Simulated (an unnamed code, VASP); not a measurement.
**GaS in two plane-wave programs**

Aim: how closely do two programs agree when they are given the same cell, functional and k mesh? The structure shown is the end of the VASP relaxation below.

Calculated with the unnamed code; plane waves, with VASP 6.6.1 beside it; single point at PBE and band structure at PBE.

## Step 1: Set-up

The cell holds 4 atoms: 2 Ga and 2 S. Cell: a = 3.477 Å, b = 3.477 Å, c = 12.000 Å, α = 90.0°, β = 90.0°, γ = 120.0°. Vacuum lies along c.

## Step 2: VASP: relaxation, PBE

This run makes the geometry at which the two programs are then compared.

Lines of VASP's logs that name or quote its potential files are left out.

Input file INCAR:

```
SYSTEM = GaS
PREC = Accurate
ENCUT = 400
EDIFF = 1E-06
NELM = 100
ISMEAR = 0
SIGMA = 0.05
LREAL = .FALSE.
ALGO = Normal
GGA = PE
NBANDS = 25
LWAVE = .FALSE.
LCHARG = .FALSE.
KPAR = 4
IBRION = 2
NSW = 60
ISIF = 2
EDIFFG = -0.01
```

Input file POSCAR:

```
GaS
1.0
    3.4771060000      0.0000000000      0.0000000000
   -1.7385530000      3.0112621277      0.0000000000
    0.0000000000      0.0000000000     12.0000000000
Ga S
2 2
Direct
    0.3333333333      0.6666666667      0.6016666667
    0.3333333333      0.6666666667      0.3983333332
    0.6666666667      0.3333333333      0.6786911667
    0.6666666667      0.3333333333      0.3213088333
```

Input file KPOINTS:

```
Automatic mesh
0
Gamma
7 7 1
0 0 0
```

PAW data sets: Ga_d and S (PBE family, release 64).

The run is started by

```
$ mpirun -np 8 vasp_std
```

Numbers of over 12 decimals in the logs are rounded to 6 here.

Log:

```text
[banner, memory and clock lines left out]
running    8 mpi-ranks, on    1 nodes
 distrk:  each k-point on    2 cores,    4 groups
 distr:  one band on    1 cores,    2 groups

 POSCAR found type information on POSCAR GaS
 POSCAR found :  2 types and       4 ions
|                                                                             |
|           W    W    AA    RRRRR   N    N  II  N    N   GGGG   !!!           |
|           W    W   A  A   R    R  NN   N  II  NN   N  G    G  !!!           |
|           W    W  A    A  R    R  N N  N  II  N N  N  G       !!!           |
|           W WW W  AAAAAA  RRRRR   N  N N  II  N  N N  G  GGG   !            |
|           WW  WW  A    A  R   R   N   NN  II  N   NN  G    G                |
|           W    W  A    A  R    R  N    N  II  N    N   GGGG   !!!           |
|                                                                             |
|     For optimal performance we recommend to set                             |
|       NCORE = 2 up to number-of-cores-per-socket                            |
|     NCORE specifies how many cores store one orbital (NPAR=cpu/NCORE).      |
|     This setting can greatly improve the performance of VASP for DFT.       |
|     The default, NCORE=1 might be grossly inefficient on modern             |
|     multi-core architectures or massively parallel machines. Do your        |
|     Unfortunately you need to use the default for GW and RPA                |
|     calculations (for HF NCORE is supported but not extensively tested      |
|     yet).                                                                   |
|                                                                             |

 LDA part: xc-table for (Slater+PW92), standard interpolation
|                                                                             |
|           W    W    AA    RRRRR   N    N  II  N    N   GGGG   !!!           |
|           W    W   A  A   R    R  NN   N  II  NN   N  G    G  !!!           |
|           W    W  A    A  R    R  N N  N  II  N N  N  G       !!!           |
|           W WW W  AAAAAA  RRRRR   N  N N  II  N  N N  G  GGG   !            |
|           WW  WW  A    A  R   R   N   NN  II  N   NN  G    G                |
|           W    W  A    A  R    R  N    N  II  N    N   GGGG   !!!           |
|                                                                             |
|     The number of bands has been changed from the values supplied in        |
|     The orbitals not found in the WAVECAR file will be initialized with     |
|     random numbers, which is usually adequate. For correlated               |
|     calculations, however, you should redo the groundstate calculation.     |
|     I found NBANDS = 25. Now, NBANDS = 26.                                  |
|                                                                             |

 POSCAR, INCAR and KPOINTS ok, starting setup
 FFT: planning ... GRIDC
 FFT: planning ... GRID_SOFT
 FFT: planning ... GRID
 WAVECAR not read
 entering main loop
       N       E                     dE             d eps       ncg     rms          rms(c)
DAV:   1     0.293941672699E+03    0.29394E+03   -0.16335E+04   418   0.161E+03
DAV:   2     0.232111688535E+02   -0.27073E+03   -0.26370E+03   456   0.408E+02
DAV:   3    -0.147750127008E+02   -0.37986E+02   -0.37732E+02   528   0.133E+02
DAV:   4    -0.165103898461E+02   -0.17354E+01   -0.17297E+01   558   0.291E+01
DAV:   5    -0.165468366567E+02   -0.36447E-01   -0.36419E-01   578   0.380E+00    0.112E+01
DAV:   6    -0.160390161816E+02    0.50782E+00   -0.90058E-01   596   0.159E+01    0.709E+00
DAV:   7    -0.159779040181E+02    0.61112E-01   -0.77128E-01   540   0.601E+00    0.116E+00
DAV:   8    -0.159705052463E+02    0.73988E-02   -0.15357E-01   510   0.530E+00    0.148E+00
DAV:   9    -0.159711362146E+02   -0.63097E-03   -0.12829E-02   526   0.110E+00    0.486E-01
DAV:  10    -0.159705058644E+02    0.63035E-03   -0.18102E-03   630   0.608E-01    0.501E-01
DAV:  11    -0.159704929562E+02    0.12908E-04   -0.19530E-03   436   0.270E-01    0.486E-02
DAV:  12    -0.159705478114E+02   -0.54855E-04   -0.17953E-04   502   0.976E-02    0.466E-02
DAV:  13    -0.159706658106E+02   -0.11800E-03   -0.18839E-04   432   0.251E-01    0.665E-02
DAV:  14    -0.159706631643E+02    0.26462E-05   -0.70079E-05   510   0.150E-01    0.542E-02
DAV:  15    -0.159706690009E+02   -0.58366E-05   -0.18292E-05   464   0.477E-02    0.222E-02
DAV:  16    -0.159706713653E+02   -0.23644E-05   -0.45786E-06   386   0.265E-02    0.512E-03
DAV:  17    -0.159706712801E+02    0.85215E-07   -0.14806E-06   456   0.102E-02
   1 F= -.15970671E+02 E0= -.15970671E+02  d E =-.159707E+02
[... from here on, the cycles between the ionic steps are left out ...]
   2 F= -.16309662E+02 E0= -.16309662E+02  d E =-.338991E+00
   3 F= -.16335340E+02 E0= -.16335340E+02  d E =-.364669E+00
   4 F= -.16435489E+02 E0= -.16435489E+02  d E =-.100149E+00
   5 F= -.16512437E+02 E0= -.16512437E+02  d E =-.177097E+00
   6 F= -.16512682E+02 E0= -.16512682E+02  d E =-.177342E+00
   7 F= -.16512658E+02 E0= -.16512658E+02  d E =-.177318E+00
   8 F= -.16512680E+02 E0= -.16512680E+02  d E =-.222204E-04
   9 F= -.16512803E+02 E0= -.16512803E+02  d E =-.145123E-03
 curvature:  -0.41 expect dE=-0.113E-04 dE for cont linesearch -0.371E-09
 trial: gam=-0.05685 g(F)=  0.274E-04 g(S)=  0.000E+00 ort = 0.657E-06 (trialstep = 0.122E+01)
 search vector abs. value=  0.289E-04
 bond charge predicted
       N       E                     dE             d eps       ncg     rms          rms(c)
DAV:   1    -0.165128106843E+02   -0.76947E-05   -0.38075E-03   428   0.362E-01    0.240E-02
DAV:   2    -0.165128302062E+02   -0.19522E-04   -0.21761E-04   530   0.938E-02    0.740E-03
DAV:   3    -0.165128304041E+02   -0.19782E-06   -0.65704E-06   540   0.163E-02
  10 F= -.16512830E+02 E0= -.16512830E+02  d E =-.273734E-04
 trial-energy change:   -0.000027  1 .order   -0.000027   -0.000034   -0.000020
 step:   3.0539(harm=  3.0539)  dis= 0.00212  next Energy=   -16.512845 (dE=-0.418E-04)
 reached required accuracy - stopping structural energy minimisation
```

Hardware: 8 MPI ranks of Intel Xeon Platinum 8559C (Emerald Rapids), shared host.

From OUTCAR (step 2):

```text
ion  position               nearest neighbor table
   1  0.333  0.667  0.602-   3 2.21   3 2.21   3 2.21   2 2.44
   2  0.333  0.667  0.398-   4 2.21   4 2.21   4 2.21   1 2.44
   3  0.667  0.333  0.679-   1 2.21   1 2.21   1 2.21
   4  0.667  0.333  0.321-   2 2.21   2 2.21   2 2.21

  LATTYP: Found a hexagonal cell.
 ALAT       =     3.4771060000
 C/A-ratio  =     3.4511458667

 Subroutine GETGRP returns: Found 12 space group operations
 (whereof 12 operations were pure point group operations)

The static configuration has the point symmetry D_3h.

 Found      8 irreducible k-points:

   k-points           NKPTS =      8   k-points in BZ     NKDIM =      8   number of bands    NBANDS=     26

   dimension x,y,z NGX =    24 NGY =   24 NGZ =   80
   dimension x,y,z NGXF=    48 NGYF=   48 NGZF=  160

   ENCUT  =  400.0 eV  29.40 Ry    5.42 a.u.   5.67  5.67 19.57*2*pi/ulx,y,z

   NELECT =      38.0000    total number of electrons

 k-points in reciprocal lattice and weights: Automatic mesh
   0.00000000  0.00000000  0.00000000       0.020
   0.14285714  0.00000000  0.00000000       0.122
   0.28571429 -0.00000000  0.00000000       0.122
   0.42857143  0.00000000  0.00000000       0.122
   0.14285714  0.14285714  0.00000000       0.122
   0.28571429  0.14285714  0.00000000       0.245
   0.42857143  0.14285714  0.00000000       0.122
   0.28571429  0.28571429  0.00000000       0.122

 average (electrostatic) potential at core
       1 -69.3333       2 -69.3333       3 -90.5802       4 -90.5802

 E-fermi :   0.2138

 k-point     1 :       0.0000    0.0000    0.0000
  band No.  band energies     occupation
    ...
     15      -0.2638      2.00000
     16      -0.2638      2.00000
     17      -0.1953      2.00000
     18      -0.1842      2.00000
     19      -0.1842      2.00000
     20       3.3611      0.00000
     21       4.5267      0.00000
     22       5.7646      0.00000
     23       6.1137      0.00000
     24       6.1137      0.00000
    ...

 k-point     2 :       0.1429    0.0000    0.0000
  band No.  band energies     occupation
    ...
     15      -1.5805      2.00000
     16      -1.4341      2.00000
     17      -0.5978      2.00000
     18      -0.4863      2.00000
     19      -0.0713      2.00000
     20       4.0806      0.00000
     21       4.7179      0.00000
     22       5.7866      0.00000
     23       6.2338      0.00000
     24       6.3512      0.00000
    ...

 k-point     3 :       0.2857   -0.0000    0.0000
  band No.  band energies     occupation
    ...
     15      -3.2448      2.00000
     16      -2.2620      2.00000
     17      -1.2159      2.00000
     18      -1.0542      2.00000
     19      -0.1385      2.00000
     20       3.3167      0.00000
     21       3.9376      0.00000
     22       5.5412      0.00000
     23       5.8268      0.00000
     24       6.5719      0.00000
    ...

  Total        3.2507133      3.2507133     -0.0890529      0.0000000      0.0000000      0.0000000
  in kB       41.4516207     41.4516207     -1.1355622      0.0000000      0.0000000      0.0000000
  external PRESSURE =      27.2558931 kB  Pullay stress =       0.0000000 kB

  energy-cutoff  :      400.00
  volume of cell :      125.65
      direct lattice vectors                 reciprocal lattice vectors
     3.477106000  0.000000000  0.000000000     0.287595489  0.166043333  0.000000000
    -1.738553000  3.011262128  0.000000000     0.000000000  0.332086666  0.000000000
     0.000000000  0.000000000 12.000000000     0.000000000  0.000000000  0.083333333

 POSITION                                       TOTAL-FORCE (eV/Angst)
 -----------------------------------------------------------------------------------
     -0.00000      2.00751      7.23225         0.000000      0.000000      0.005602
     -0.00000      2.00751      4.76775         0.000000      0.000000     -0.005602
      1.73855      1.00375      8.38627        -0.000000      0.000000      0.008078
      1.73855      1.00375      3.61373        -0.000000      0.000000     -0.008078
 -----------------------------------------------------------------------------------
    total drift:                                0.000002     -0.000001      0.000001

  FREE ENERGIE OF THE ION-ELECTRON SYSTEM (eV)
  ---------------------------------------------------
  free  energy   TOTEN  =       -16.5128304041 eV

  energy  without entropy=      -16.5128304041  energy(sigma->0) =      -16.51283040

 reached required accuracy - stopping structural energy minimisation

[... 3 further parts left out ...]
```

The run keeps the 12 symmetry operations of its start, so it cannot find a distortion of lower symmetry.

## Step 3: unnamed code: single point, PBE

The unnamed code runs on its default PAW (the set named soft_2) files.

The same cell, functional, mesh and smearing now go to the unnamed code, which takes its cutoff from its data sets.

Input file input.yaml:

```yaml
crystal:
  lattice:
    - [3.477106, 0.0, 0.0]
    - [-1.738553, 3.01126213, 0.0]
    - [0.0, 0.0, 12.0]
  atoms:
    - { symbol: Ga, position: [0.33333333, 0.66666667, 0.6026873] }
    - { symbol: Ga, position: [0.33333333, 0.66666667, 0.3973127] }
    - { symbol: S, position: [0.66666667, 0.33333333, 0.69885579] }
    - { symbol: S, position: [0.66666667, 0.33333333, 0.30114421] }
hamiltonian:
  xc: pbe
  pseudopotentials: { kind: paw }
kpoints:
  mp_grid: { grid: [7, 7, 1] }
scf:
  occupations: { method: gaussian, width: 0.05 }
  n_extra_bands: 5
output:
  forces: true
  eigenvalues: true
```

The run is started by

```
$ dft run input.yaml --threads 2 --pin off --max-ram 4608MiB --backend cpu --events-out ev --progress --plain --runs-dir out
```

Log:

```text
scf.n_extra_bands = 5 over 19 filled bands (N_el = 38.0): the run solves 24 bands
Engine: dft, aarch64-unknown-linux-gnu
Pseudopotentials: kind: paw
Pseudopotential: Ga, paw, valence charge 13, recommended cutoff 420 eV (normal), Ga.paw
Pseudopotential: S, paw, valence charge 6, recommended cutoff 420 eV (normal), S.paw
Functional definition: PBE
  parameter kappa = 0.804
  parameter beta = 0.066725
  exchange = pbe_x(kappa = kappa, mu = beta*pi^2/3)
  correlation = pbe_c(beta = beta)
Crystal: 4 atoms, lattice volume = 125.646 Å³
Basis set: ecut = 420 eV, 2471 PW (Γ), exchange–correlation on 48×48×162 points (8 copies of the dense FFT grid, shifted against one another)
Bands: 24, of which v1, the nominal top of the filled ones, is band 19 counted from 1 (18 counted from 0)
Symmetry: 12 space group operations
Space group: P-6m2 (ITA 187), of the structure as read, at distance tolerance 5.0e-5 Å
k-points: 8 of 49 (time reversal used)
Non-local potential: Ga, projectors of the file, l = 0: 2, l = 1: 2, l = 2: 3, l = 3: 1
Non-local potential: S, projectors of the file, l = 0: 2, l = 1: 2, l = 2: 2
PAW form: soft (Blöchl's): semilocal exchange-correlation on the pseudo side does not see the compensation charge
PAW one-centre angular grid: Ga, 590 points (default); XC on 64 Gauss nodes
PAW one-centre angular grid: S, 110 points (default); XC on 64 Gauss nodes
Initial density: superposition of atomic densities (neutral atoms: chi_scale 0, normalization atom), corrected by the library's trained network
Initial wavefunctions: pseudopotential atomic-orbital guess
Functional: x = pbe(κ = 0.804, μ = 0.219515), c = pbe(β = 0.066725)
SCF iter   1: F=—  HF=-9372.656678 eV  |F-HF|=—  |Δ(HF+E_count)|=         —  Δρ=1.42e-3  dr2=4.84e-3  ethr=1.77e-3  ⟨swp⟩=6.1  Hψ=928  notcnv=0
preconditioner: auto → Resta (q_TF=auto, 2.235 Å⁻¹)  ε∞=3.0  [insulator: Δε(μ)=2.832 eV  Ē_g=14.578 eV  σ=0.050 eV  W_gap=1.00  n_scr=26 (ndim 8)  ℏωp=20.4 eV  f_vac=0.356  D(μ)=0.00/eV (n_scr^D=0)  ε∞_Penn≈3.0  vacuum switching on, ρ_ref=1.5e-2 e/Å³]
SCF iter   2: F=—  HF=-9372.654575 eV  |F-HF|=—  |Δ(HF+E_count)|=   2.10e-3  Δρ=6.69e-4  dr2=6.41e-4  ethr=1.27e-5  ⟨swp⟩=2.0  Hψ=413  notcnv=0
SCF iter   3: F=—  HF=-9372.654716 eV  |F-HF|=—  |Δ(HF+E_count)|=   1.41e-4  Δρ=2.83e-4  dr2=1.62e-4  ethr=1.69e-6  ⟨swp⟩=3.0  Hψ=339  notcnv=0
SCF iter   4: F=—  HF=-9372.654756 eV  |F-HF|=—  |Δ(HF+E_count)|=   4.04e-5  Δρ=9.95e-5  dr2=1.31e-5  ethr=4.27e-7  ⟨swp⟩=2.0  Hψ=339  notcnv=0
SCF iter   5: F=—  HF=-9372.654663 eV  |F-HF|=—  |Δ(HF+E_count)|=   9.32e-5  Δρ=4.07e-5  dr2=1.47e-6  ethr=3.44e-8  ⟨swp⟩=2.0  Hψ=334  notcnv=0
SCF iter   6: F=—  HF=-9372.654665 eV  |F-HF|=—  |Δ(HF+E_count)|=   1.89e-6  Δρ=7.74e-6  dr2=1.23e-7  ethr=3.88e-9  ⟨swp⟩=2.0  Hψ=336  notcnv=0
SCF iter   7: F=-9372.654665 eV  HF=-9372.654665 eV  |F-HF|=2.41e-8  |Δ(HF+E_count)|=   6.52e-8  Δρ=2.36e-6  dr2=6.37e-9  ethr=2.63e-10  ⟨swp⟩=9.4  Hψ=917  notcnv=0
SCF 1 converged in 7 iterations: F = -9372.654665 eV  dr2 = 6.37e-9
  greatest PAW one-centre occupation: 0.995 electrons in one spin orbital (limit 2), on the Ga atom at site 1 (counted from 0), in its partial waves of l = 2
SCF converged after 7 iterations
Free energy (F): -9372.654665 eV
Harris-Foulkes:  -9372.654665 eV  (|F-HF|=2.41e-8)
Internal energy: -9372.654665 eV  (E = F + TS)
E sigma→0 (E₀):  -9372.654665 eV
Fermi energy:    3.022720 eV
--- Per-component energies (eV) ---
  E_band       = -300.849641
  E_kinetic    = 445.897456
  E_local      = -10316.336134  (includes V_loc(G=0)·N_el)
  E_nonlocal   = 907.834528
  E_hartree    = 4893.283098
  E_xc         = -332.496418
  E_vxc        = -290.977078  (∫ρ·V_xc dr)
  E_paw        = -5179.240134  (= ΣΔE_a)
  E_vpaw       = -833.835549  (= ΣTr[D̂ρ^β])
  E_aug_tail   = -0.000230  (compensation charges beyond the density's cutoff)
  E_ewald      = 208.403169
  E_smearing   = -0.000000  (= −TS)
  E_closure    = -0.000000  (closes the sum)
  Σ components = -9372.654665   (vs F -9372.654665, Δ=0.00e0)
--- Forces (eV/Å), atoms counted from 1 ---
  atom   1  Ga     0.00000000     0.00000000     0.00149359
  atom   2  Ga     0.00000000     0.00000000    -0.00149359
  atom   3  S      0.00000000    -0.00000000     0.00687527
  atom   4  S      0.00000000    -0.00000000    -0.00687527
  max |Σ_I F_I| component: 1.25e-16 eV/Å
--- Band table (eV; the first three rows and the last of 8) ---
  k-point 0: bands = [... 15 lower, 1.3720, 1.4417, 1.4520, 1.4520, 4.9885, 6.1586, 7.4169, 7.7354, ... 1 higher]
  k-point 1: bands = [... 15 lower, 0.2009, 1.0380, 1.1499, 1.5670, 5.7113, 6.3493, 7.4257, 7.8733, ... 1 higher]
  k-point 2: bands = [... 15 lower, -0.6170, 0.4196, 0.5820, 1.4998, 4.9492, 5.5715, 7.1678, 7.4506, ... 1 higher]
  k-point 7: bands = [... 15 lower, -1.7044, -0.7187, 0.0951, 0.6541, 4.5697, 5.6435, 6.5951, 7.5280, ... 1 higher]
```

The job ended after 2.2 s (2 threads of Arm Neoverse N1, shared host; peak memory 0.32 GiB).

Reading the cycles: dr2 is the Hartree energy of the density residual (eV), the measure of convergence; HF is the Harris–Foulkes estimate of the energy, which meets the free energy F at convergence.

## Step 4: Comparison

Known differences besides the potentials themselves: the cutoff is 420 eV in the unnamed code and 400 eV in VASP; VASP leaves aspherical gradient terms in its spheres out (LASPH is not set), the unnamed code keeps them. Total energies have different zeros and are not compared.

The two programs side by side:

```
              quantity  unnamed  VASP  difference
gap on the k mesh (eV)   2.844  2.851      -0.008
```

At this near-relaxed geometry the largest component of a force difference is 4 meV/Å. A gap on the mesh is an upper bound, since the band edges may lie between its points.

## Step 5: unnamed code: band structure, PBE

The same path points are solved in both programs, so levels can be compared one by one.

Input file input.yaml:

```yaml
crystal:
  lattice:
    - [3.477106, 0.0, 0.0]
    - [-1.738553, 3.0112621277, 0.0]
    - [0.0, 0.0, 12.0]
  atoms:
    - { symbol: Ga, position: [0.3333333333, 0.6666666667, 0.6026872956] }
    - { symbol: Ga, position: [0.3333333333, 0.6666666667, 0.3973127043] }
    - { symbol: S, position: [0.6666666667, 0.3333333333, 0.6988557852] }
    - { symbol: S, position: [0.6666666667, 0.3333333333, 0.3011442148] }
hamiltonian:
  xc: pbe
  pseudopotentials: { kind: paw }
kpoints:
  mp_grid: { grid: [9, 9, 1] }
  band_path:
    path:
      - [0.0, 0.0, 0.0]
      - [0.13636, 0.0, 0.0]
      - [0.31818, 0.0, 0.0]
      - [0.5, 0.0, 0.0]
      - [0.4697, 0.06061, 0.0]
      - [0.40909, 0.18182, 0.0]
      - [0.34848, 0.30303, 0.0]
      - [0.33333, 0.33333, 0.0]
      - [0.30303, 0.30303, 0.0]
      - [0.18182, 0.18182, 0.0]
      - [0.06061, 0.06061, 0.0]
      - [0.0, 0.0, 0.0]
      - [0.0, 0.0, 0.18182]
      - [0.0, 0.0, 0.36364]
      - [0.0, 0.0, 0.5]
      - [0.13636, 0.0, 0.5]
      - [0.31818, 0.0, 0.5]
      - [0.5, 0.0, 0.5]
      - [0.4697, 0.06061, 0.5]
      - [0.40909, 0.18182, 0.5]
      - [0.34848, 0.30303, 0.5]
      - [0.30303, 0.30303, 0.5]
      - [0.18182, 0.18182, 0.5]
      - [0.12121, 0.12121, 0.5]
      - [0.06061, 0.06061, 0.5]
      - [0.5, 0.0, 0.5]
      - [0.5, 0.0, 0.31818]
      - [0.5, 0.0, 0.13636]
      - [0.5, 0.0, 0.0]
      - [0.33333, 0.33333, 0.13636]
      - [0.33333, 0.33333, 0.31818]
      - [0.33333, 0.33333, 0.5]
    npoints: 1
scf:
  occupations: { method: gaussian, width: 0.01 }
  n_extra_bands: 8
output:
  forces: true
  eigenvalues: true
```

Log:

```text
[...]
Crystal: 4 atoms, lattice volume = 125.646 Å³
Basis set: ecut = 420 eV, 2471 PW (Γ), exchange–correlation on 48×48×162 points (8 copies of the dense FFT grid, shifted against one another)
Bands: 27, of which v1, the nominal top of the filled ones, is band 19 counted from 1 (18 counted from 0)
Symmetry: 12 space group operations
[...]
k-points: 12 of 81 (time reversal used)
[...]
max |Σ_I F_I| component: 1.67e-16 eV/Å
--- Band table (eV; the first three rows and the last of 12) ---
  k-point 0: bands = [... 15 lower, 1.3708, 1.4410, 1.4507, 1.4507, 4.9879, 6.1581, 7.4168, 7.7352, ... 4 higher]
  k-point 1: bands = [... 15 lower, 0.5938, 1.1577, 1.2585, 1.5399, 5.5323, 6.5827, 7.2257, 7.7389, ... 4 higher]
  k-point 2: bands = [... 15 lower, -0.5457, 0.6901, 0.8313, 1.5934, 5.5122, 5.8188, 7.4971, 7.6905, ... 4 higher]
  k-point 11: bands = [... 15 lower, -1.9800, -0.4225, 0.1700, 0.4222, 4.3600, 5.6860, 6.6436, 7.3079, ... 4 higher]
[key lines of the parts left out:]
SCF converged after 7 iterations
Free energy (F): -9372.657631 eV
Fermi energy:    2.981223 eV
```

Wall time 7.9 s (2 threads); peak memory 0.34 GiB.

[end of part 1 of 2]

[Lines on the potential files, build, host, timing and source positions are cut from VASP's logs without a mark.]

[Logs are printed without paths, hosts, clocks, repeated set-up lines and the standing remarks that a program may print on its own settings, such as how far it seeks lower states.]

[Hosts, paths, dates, database ids (printed as entryN), source tags and the programs' standing remarks are cut or masked in the printed files.]
